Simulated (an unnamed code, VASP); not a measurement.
# GaI3: VASP beside the unnamed code

One calculation is typed for both programs; each brings its own data sets. How far apart do they land? The cell is generated by rule, not measured, and may not be a known phase. The cell is taken from a series of runs on this material, whose earlier steps may have relaxed, scaled, displaced or heated it; both programs get it as it stands.

Method: plane waves, with VASP 6.6.1 beside it; PBEsol, in the unnamed code.

The structure was built from a prototype and need not be the compound's stable phase.

## (1) Set-up

It takes space group P4mm (No. 99, tetragonal). Conventional cell: a = 5.207 Å, b = 5.207 Å, c = 6.839 Å, α = 90.00°, β = 90.00°, γ = 90.00°. Nearest to Ga lie 5 I at 2.49 to 2.80 Å. Nearest to I lie 2 Ga at 2.80 Å. I has 1 Ga at 2.49 Å nearest. Farther neighbours and most contacts between anions are not listed.

## (2) VASP: zone-centre phonons, PBEsol

Second derivatives magnify differences that forces hide, and they need a tight electronic threshold.

Lines of VASP's logs that name or quote its potential files are left out.

Input file INCAR:

```
SYSTEM = GaI3
PREC = Accurate
ENCUT = 500
EDIFF = 1E-08
NELM = 120
ISMEAR = 1
SIGMA = 0.15
LREAL = .FALSE.
ALGO = Normal
GGA = PS
NBANDS = 23
LORBIT = 11
LWAVE = .FALSE.
LCHARG = .FALSE.
ISIF = 2
IBRION = 8
LASPH = .TRUE.
GGA_COMPAT = .FALSE.
KPAR = 2
```

Input file POSCAR:

```
GaI3
1.0
    5.2074328942      0.0000000000      0.0000000000
    0.0000000000      5.2074328942      0.0000000000
    0.0000000000      0.0000000000      6.8386279544
Ga I
1 3
Direct
    0.0000000000      0.0000000000      0.1160584572
    0.5000000000      0.0000000000      0.9645625408
    0.0000000000      0.0000000000      0.4806256239
    0.0000000000      0.5000000000      0.9645625408
```

Input file KPOINTS:

```
Automatic mesh
0
Gamma
8 8 6
0 0 0
```

The projector-augmented-wave data sets are Ga_d and I (PBE family, release 64).

Started as:

```sh
$ mpirun -np 2 vasp_std
```

Numbers of over 12 decimals in the logs are rounded to 6 here.

The log of the run:

```text
[banner, memory and clock lines left out]
running    2 mpi-ranks, on    1 nodes
 distrk:  each k-point on    1 cores,    2 groups
 distr:  one band on    1 cores,    1 groups

 POSCAR found type information on POSCAR GaI
 POSCAR found :  2 types and       4 ions
|                                                                             |
|               ----> ADVICE to this user running VASP <----                  |
|                                                                             |
|     You enforced a specific xc type in the INCAR file but a different       |
|     [... a line on the potential file left out ...]
|     I HOPE YOU KNOW WHAT YOU ARE DOING!                                     |
|                                                                             |

 LDA part: xc-table for (Slater+PW92), standard interpolation
 POSCAR, INCAR and KPOINTS ok, starting setup
 FFT: planning ... GRIDC
 FFT: planning ... GRID_SOFT
 FFT: planning ... GRID
 WAVECAR not read
 entering main loop
       N       E                     dE             d eps       ncg     rms          rms(c)
DAV:   1     0.237197771964E+03    0.23720E+03   -0.13074E+04  2760   0.144E+03
DAV:   2     0.173707487157E+02   -0.21983E+03   -0.20973E+03  3462   0.302E+02
DAV:   4    -0.975650466535E+01   -0.10974E+01   -0.10936E+01  4080   0.221E+01
DAV:   5    -0.977771359854E+01   -0.21209E-01   -0.21197E-01  3643   0.293E+00    0.710E+00
DAV:   6    -0.958136933334E+01    0.19634E+00   -0.30991E-01  3907   0.126E+01    0.469E+00
DAV:   7    -0.955209592861E+01    0.29273E-01   -0.17613E-01  3994   0.293E+00    0.735E-01
DAV:   8    -0.955336277732E+01   -0.12668E-02   -0.37246E-02  3257   0.166E+00    0.538E-01
DAV:   9    -0.955323601022E+01    0.12677E-03   -0.16795E-03  3803   0.292E-01    0.411E-01
DAV:  10    -0.955310117914E+01    0.13483E-03   -0.83966E-04  3084   0.154E-01    0.821E-02
DAV:  11    -0.955313657118E+01   -0.35392E-04   -0.17973E-04  3530   0.701E-02    0.408E-02
DAV:  12    -0.955316359726E+01   -0.27026E-04   -0.32871E-05  3054   0.344E-02    0.190E-02
DAV:  13    -0.955316750357E+01   -0.39063E-05   -0.94592E-06  3677   0.199E-02    0.139E-02
DAV:  14    -0.955316827162E+01   -0.76805E-06   -0.24644E-06  3183   0.900E-03    0.447E-03
DAV:  15    -0.955316852062E+01   -0.24899E-06   -0.42027E-07  3334   0.364E-03    0.205E-03
DAV:  16    -0.955316859508E+01   -0.74465E-07   -0.68429E-08  3152   0.187E-03    0.763E-04
DAV:  17    -0.955316861064E+01   -0.15558E-07   -0.20268E-08  2817   0.827E-04    0.532E-04
DAV:  18    -0.955316861548E+01   -0.48458E-08   -0.21595E-09  2346   0.345E-04
   1 F= -.95531686E+01 E0= -.95532481E+01  d E =0.238444E-03
 Linear response reoptimize wavefunctions to high precision
DAV:   1    -0.955316861989E+01   -0.44083E-08   -0.10005E-09  2276   0.228E-04
DAV:   2    -0.955316861992E+01   -0.24556E-10   -0.20600E-10  1919   0.120E-04
 Linear response DOF=           7
 Linear response progress:
  Degree of freedom:   1/  7
       N       E                     dE             d eps       ncg     rms          rms(c)
RMM:   1    -0.165783049888E+00   -0.16578E+00    0.10784E-01  7864   0.784E+00
RMM:   2    -0.166145404295E+00   -0.36235E-03   -0.28335E-02 10735   0.106E+00    0.719E-02
RMM:   3    -0.166178105678E+00   -0.32701E-04   -0.35693E-03 11647   0.295E-01    0.736E-02
RMM:   4    -0.166084330809E+00    0.93775E-04   -0.50055E-04 12271   0.104E-01    0.485E-02
RMM:   5    -0.165961435098E+00    0.12290E-03   -0.76437E-05 12258   0.420E-02    0.540E-03
RMM:   6    -0.165933735028E+00    0.27700E-04   -0.89637E-06 12895   0.156E-02    0.227E-03
RMM:   7    -0.165929191825E+00    0.45432E-05   -0.25377E-06 12444   0.662E-03    0.635E-04
RMM:   8    -0.165929846159E+00   -0.65433E-06   -0.11229E-07 12762   0.273E-03    0.291E-04
RMM:   9    -0.165930899806E+00   -0.10536E-05    0.28601E-08 12724   0.120E-03    0.123E-04
RMM:  10    -0.165930819008E+00    0.80798E-07    0.24810E-09 12821   0.543E-04    0.377E-05
RMM:  11    -0.165930834431E+00   -0.15423E-07    0.13191E-08 12950   0.255E-04    0.256E-05
RMM:  12    -0.165930935183E+00   -0.10075E-06   -0.15152E-08 12628   0.127E-04    0.583E-06
RMM:  13    -0.165930911188E+00    0.23995E-07    0.98308E-09 13090   0.655E-05    0.294E-06
RMM:  14    -0.165930908922E+00    0.22662E-08    0.42795E-10 13206   0.366E-05    0.211E-06
 first order change of Fermi-energy  -0.10712E-03
 force on displaced ion       1 direction 1 :  -0.850   0.000   0.001
 Linear response progress:
  Degree of freedom:   2/  7
       N       E                     dE             d eps       ncg     rms          rms(c)
RMM:   1    -0.168849924462E+00   -0.16885E+00   -0.10078E-02  3513   0.740E+00
RMM:   2    -0.168413905389E+00    0.43602E-03   -0.31643E-02  4817   0.107E+00    0.111E-01
RMM:   3    -0.167973424758E+00    0.44048E-03   -0.33932E-03  5367   0.294E-01    0.109E-01
RMM:   4    -0.167654713639E+00    0.31871E-03   -0.51251E-04  5427   0.123E-01    0.460E-02
RMM:   5    -0.167504975416E+00    0.14974E-03   -0.10277E-04  5581   0.496E-02    0.132E-02
RMM:   6    -0.167472131499E+00    0.32844E-04   -0.28816E-05  5467   0.218E-02    0.383E-03
RMM:   7    -0.167485116993E+00   -0.12985E-04   -0.77414E-06  5509   0.905E-03    0.203E-03
RMM:   8    -0.167495791923E+00   -0.10675E-04   -0.43060E-06  5201   0.498E-03    0.501E-04
[...]
RMM:   7    -0.859515109303E-01   -0.21995E-05    0.32788E-08 12589   0.209E-03    0.891E-04
RMM:   8    -0.859514125192E-01    0.98411E-07   -0.21158E-09 11952   0.847E-04    0.156E-04
RMM:   9    -0.859511559093E-01    0.25661E-06    0.13196E-08 12681   0.322E-04    0.969E-05
RMM:  10    -0.859510165925E-01    0.13932E-06    0.64752E-09 12323   0.139E-04    0.292E-05
RMM:  11    -0.859510728559E-01   -0.56263E-07    0.50838E-09 12513   0.661E-05    0.398E-06
RMM:  12    -0.859510742816E-01   -0.14258E-08    0.20783E-09 12765   0.328E-05    0.235E-06
 first order change of Fermi-energy   0.48098E-03
 force on displaced ion       2 direction 1 :  -3.404   0.000  -0.001
 Linear response progress:
  Degree of freedom:   4/  7
       N       E                     dE             d eps       ncg     rms          rms(c)
RMM:   1    -0.881449957487E-01   -0.88145E-01    0.39575E-02 13283   0.940E-01
RMM:   2    -0.870634058309E-01    0.10816E-02   -0.36791E-03 11481   0.292E-01    0.606E-02
RMM:   3    -0.871186594210E-01   -0.55254E-04   -0.34361E-04 12422   0.883E-02    0.164E-02
RMM:   4    -0.871307460628E-01   -0.12087E-04   -0.16059E-05 12452   0.237E-02    0.122E-02
RMM:   5    -0.871443288528E-01   -0.13583E-04   -0.25260E-06 12262   0.111E-02    0.143E-03
RMM:   6    -0.871406551600E-01    0.36737E-05   -0.54859E-07 12504   0.368E-03    0.100E-03
RMM:   7    -0.871372143256E-01    0.34408E-05   -0.21205E-07 11795   0.142E-03    0.279E-04
RMM:   8    -0.871373810899E-01   -0.16676E-06   -0.14698E-08 12376   0.567E-04    0.176E-04
RMM:   9    -0.871372919842E-01    0.89106E-07   -0.96213E-10 11332   0.266E-04    0.227E-05
RMM:  10    -0.871372353113E-01    0.56673E-07    0.80170E-10 12136   0.117E-04    0.857E-06
RMM:  11    -0.871371914091E-01    0.43902E-07   -0.55184E-09 11782   0.607E-05    0.230E-06
RMM:  12    -0.871372022149E-01   -0.10806E-07    0.17729E-08 12700   0.348E-05    0.143E-06
RMM:  13    -0.871372021157E-01    0.99270E-10    0.15617E-08 11346   0.243E-05    0.114E-06
 first order change of Fermi-energy  -0.11856E-03
 force on displaced ion       2 direction 2 :   0.000  -1.035  -0.001
 Linear response progress:
  Degree of freedom:   5/  7
       N       E                     dE             d eps       ncg     rms          rms(c)
RMM:   1    -0.934555496043E-01   -0.93456E-01    0.45393E-02 10151   0.102E+00
RMM:   2    -0.924785658712E-01    0.97698E-03   -0.42857E-03  8998   0.328E-01    0.648E-02
RMM:   3    -0.925019642798E-01   -0.23398E-04   -0.34213E-04  9487   0.988E-02    0.318E-02
RMM:   4    -0.924877804145E-01    0.14184E-04   -0.33415E-05  9621   0.327E-02    0.184E-02
RMM:   5    -0.924780569363E-01    0.97235E-05   -0.84639E-06  9622   0.158E-02    0.451E-03
RMM:   6    -0.924745396114E-01    0.35173E-05   -0.89288E-07  9408   0.595E-03    0.284E-03
RMM:   7    -0.924704628079E-01    0.40768E-05   -0.20516E-07  9178   0.281E-03    0.621E-04
RMM:   8    -0.924694158641E-01    0.10469E-05   -0.69525E-08  9395   0.120E-03    0.342E-04
RMM:   9    -0.924691053150E-01    0.31055E-06   -0.20423E-09  9004   0.577E-04    0.973E-05
RMM:  10    -0.924691374006E-01   -0.32086E-07   -0.74298E-09  8771   0.302E-04    0.515E-05
RMM:  11    -0.924693212026E-01   -0.18380E-06    0.34881E-10  9350   0.149E-04    0.340E-05
RMM:  12    -0.924692800179E-01    0.41185E-07   -0.92627E-10  9413   0.649E-05    0.145E-05
RMM:  13    -0.924692860717E-01   -0.60538E-08   -0.63654E-09  9171   0.393E-05    0.703E-06
 first order change of Fermi-energy  -0.58247E+00
 force on displaced ion       2 direction 3 :   0.000   0.000  -1.826
 Linear response progress:
  Degree of freedom:   6/  7
       N       E                     dE             d eps       ncg     rms          rms(c)
RMM:   1    -0.888175712475E-01   -0.88818E-01    0.39775E-02 12884   0.898E-01
RMM:   2    -0.880184409520E-01    0.79913E-03   -0.36756E-03 11171   0.303E-01    0.807E-02
RMM:   3    -0.880745363371E-01   -0.56095E-04   -0.39212E-04 12252   0.971E-02    0.183E-02
RMM:   4    -0.881025478413E-01   -0.28012E-04   -0.24820E-05 12493   0.276E-02    0.119E-02
RMM:   5    -0.881389065998E-01   -0.36359E-04   -0.94506E-06 12298   0.158E-02    0.324E-03
RMM:   6    -0.881372032464E-01    0.17034E-05   -0.60469E-07 12455   0.482E-03    0.145E-03
RMM:   7    -0.881360200214E-01    0.11832E-05   -0.10449E-07 11162   0.181E-03    0.179E-04
RMM:   8    -0.881362460674E-01   -0.22605E-06   -0.13507E-08 12258   0.682E-04    0.821E-05
RMM:   9    -0.881366462316E-01   -0.40016E-06   -0.61262E-09 11851   0.318E-04    0.256E-05
RMM:  10    -0.881366355908E-01    0.10641E-07   -0.20216E-09 12766   0.130E-04    0.126E-05
RMM:  11    -0.881366798709E-01   -0.44280E-07   -0.12473E-09 11768   0.613E-05    0.542E-06
RMM:  12    -0.881366841839E-01   -0.43130E-08   -0.29060E-09 12131   0.340E-05    0.233E-06
 first order change of Fermi-energy   0.77020E-04
 force on displaced ion       3 direction 1 :  -0.323   0.000  -0.000
 Linear response progress:
  Degree of freedom:   7/  7
       N       E                     dE             d eps       ncg     rms          rms(c)
RMM:   1    -0.917546238683E-01   -0.91755E-01    0.75517E-02  6068   0.136E+00
RMM:   2    -0.912834644654E-01    0.47116E-03   -0.46188E-03  5467   0.355E-01    0.167E-01
RMM:   3    -0.914466836905E-01   -0.16322E-03   -0.52512E-04  5330   0.119E-01    0.789E-02
RMM:   4    -0.915756674110E-01   -0.12898E-03   -0.10260E-04  5619   0.486E-02    0.270E-02
RMM:   5    -0.915838008294E-01   -0.81334E-05   -0.14072E-05  5402   0.211E-02    0.933E-03
RMM:   6    -0.915661535239E-01    0.17647E-04   -0.21660E-06  5655   0.802E-03    0.687E-03
RMM:   7    -0.915589879399E-01    0.71656E-05   -0.15990E-07  5423   0.328E-03    0.339E-03
RMM:   8    -0.915523067129E-01    0.66812E-05   -0.22587E-07  5225   0.236E-03    0.888E-04
RMM:   9    -0.915535245370E-01   -0.12178E-05   -0.57714E-08  4862   0.119E-03    0.553E-04
RMM:  10    -0.915540877361E-01   -0.56320E-06   -0.12795E-08  5379   0.524E-04    0.226E-04
RMM:  11    -0.915542117239E-01   -0.12399E-06   -0.39523E-09  5472   0.187E-04    0.664E-05
RMM:  12    -0.915541867513E-01    0.24973E-07   -0.24920E-09  5295   0.102E-04    0.343E-05
RMM:  13    -0.915542142743E-01   -0.27523E-07   -0.33875E-09  5513   0.523E-05    0.224E-05
RMM:  14    -0.915542073069E-01    0.69674E-08   -0.15431E-09  5568   0.302E-05    0.596E-06
 first order change of Fermi-energy  -0.49906E+00
 force on displaced ion       3 direction 3 :   0.000  -0.000  -9.041
 Linear response finished
```

Hardware: 2 MPI ranks of Intel Xeon Platinum 8488C (Sapphire Rapids), shared host.

(Continued in part 2 of 2.)

[Lines on the potential files, build, host, timing and source positions are cut from VASP's logs without a mark.]

[Logs are printed without paths, hosts, clocks, repeated set-up lines and the standing remarks that a program may print on its own settings, such as how far it seeks lower states.]

[Hosts, paths, dates, database ids (printed as entryN), source tags and the programs' standing remarks are cut or masked in the printed files.]

[VASP runs that did not converge can be left out without a line of their own.]
